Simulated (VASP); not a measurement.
These are LDA (Ceperley-Alder, Perdew-Zunger), VASP's LDA PAW potentials (set 64) (plane waves; VASP 6.6.1) values and carry that method's errors.

VASP input:

### KPOINTS
```
Automatic mesh
0
Gamma
8 8 8
0 0 0
```

### POSCAR
```
GaP
1
    0.0000000000     2.7128727074     2.7128727074
    2.7128727074     0.0000000000     2.7128727074
    2.7128727074     2.7128727074     0.0000000000
Ga P
1 1
Direct
  0.0000000000   0.0000000000   0.0000000000
  0.2500000000   0.2500000000   0.2500000000
```

### INCAR
```
SYSTEM = GaP
PREC = Accurate; ENCUT = 400; LREAL = .False.
LASPH = .True.
EDIFF = 1E-8; NELM = 100; ALGO = Normal
LMAXMIX = 4
ISMEAR = 0; SIGMA = 0.01
LWAVE = .False.; LCHARG = .False.
LEPSILON = .True.
```

POTCAR, in this order: Ga_d P (LDA.64 set). Program: vasp_std.

What VASP printed:

**OUTCAR**
```


 HEAD OF MICROSCOPIC STATIC DIELECTRIC TENSOR (INDEPENDENT PARTICLE, excluding Hartree and local field effects)
 ------------------------------------------------------
          12.429618     0.000000     0.000000
           0.000000    12.429618     0.000000
          -0.000000     0.000000    12.429618
 ------------------------------------------------------

 MACROSCOPIC STATIC DIELECTRIC TENSOR (including local field effects in DFT)
 ------------------------------------------------------
          11.705689     0.000000    -0.000000
           0.000000    11.705689     0.000000
          -0.000000    -0.000000    11.705689
 ------------------------------------------------------

 PIEZOELECTRIC TENSOR (including local field effects)  for field in x, y, z        (e  Angst)
          XX          YY          ZZ          XY          YZ          ZX
  --------------------------------------------------------------------------------
  x    -0.00000     0.00000     0.00000     0.00000    -1.98732    -0.00000
  y    -0.00000    -0.00000     0.00000    -0.00000     0.00000    -1.98732
  z     0.00000    -0.00000     0.00000    -1.98732    -0.00000     0.00000

 PIEZOELECTRIC TENSOR (including local field effects)  for field in x, y, z        (C/m^2)
          XX          YY          ZZ          XY          YZ          ZX
  --------------------------------------------------------------------------------
  x    -0.00000     0.00000     0.00000     0.00000    -0.79737    -0.00000
  y    -0.00000    -0.00000     0.00000    -0.00000     0.00000    -0.79737
  z     0.00000    -0.00000     0.00000    -0.79737    -0.00000     0.00000

 BORN EFFECTIVE CHARGES (including local field effects) (in |e|, cummulative output)
 ---------------------------------------------------------------------------------
 ion    1
    1     2.15080     0.00000     0.00000
    2     0.00000     2.15080    -0.00000
    3     0.00000     0.00000     2.15080
 ion    2
    1    -2.15080     0.00000    -0.00000
    2    -0.00000    -2.15080     0.00000
    3     0.00000     0.00000    -2.15080
```
(Selected blocks of OUTCAR.)

File OUTCAR:
```
 val. band max:        4.6467648495   @ k =   0.0000   0.0000   0.0000

 cond. band min:       6.1156141320   @ k =   0.5000   0.5000   0.0000


 Fermi energy:         4.7502863159

 k-point     1 :       0.0000    0.0000    0.0000
  band No.  band energies     occupation
      1     -10.0813      2.00000
      2     -10.0813      2.00000
      3     -10.0813      2.00000
      4      -9.9790      2.00000
      5      -9.9790      2.00000
      6      -7.9663      2.00000
      7       4.6468      2.00000
      8       4.6468      2.00000
      9       4.6468      2.00000
     10       6.3966      0.00000
     11       8.4355      0.00000
     12       8.4355      0.00000
     13       8.4355      0.00000

 k-point     2 :       0.1250    0.0000    0.0000
  band No.  band energies     occupation
      1     -10.0944      2.00000
      2     -10.0764      2.00000
      3     -10.0764      2.00000
      4      -9.9790      2.00000
      5      -9.9790      2.00000
      6      -7.7604      2.00000
      7       2.9739      2.00000
      8       4.4077      2.00000
      9       4.4077      2.00000
     10       7.0197      0.00000
     11       8.7950      0.00000
     12       8.7950      0.00000
     13       9.0249      0.00000

 k-point     3 :       0.2500    0.0000    0.0000
  band No.  band energies     occupation
      1     -10.1241      2.00000
      2     -10.0662      2.00000
      3     -10.0662      2.00000
      4      -9.9778      2.00000
      5      -9.9778      2.00000
      6      -7.1749      2.00000
      7       0.6866      2.00000
      8       3.9622      2.00000
      9       3.9622      2.00000
     10       6.6976      0.00000
     11       9.3091      0.00000
     12       9.3091      0.00000
     13      10.9068      0.00000

 k-point     4 :       0.3750    0.0000    0.0000
  band No.  band energies     occupation
      1     -10.1507      2.00000
      2     -10.0584      2.00000
      3     -10.0584      2.00000
...
```

The dielectric response may not be converged in the k-mesh; for small gaps it tends to come out too large.

The compound is GaP in the zinc blende structure. This cell is one point of a volume scan, at 1.02 of the reference volume.
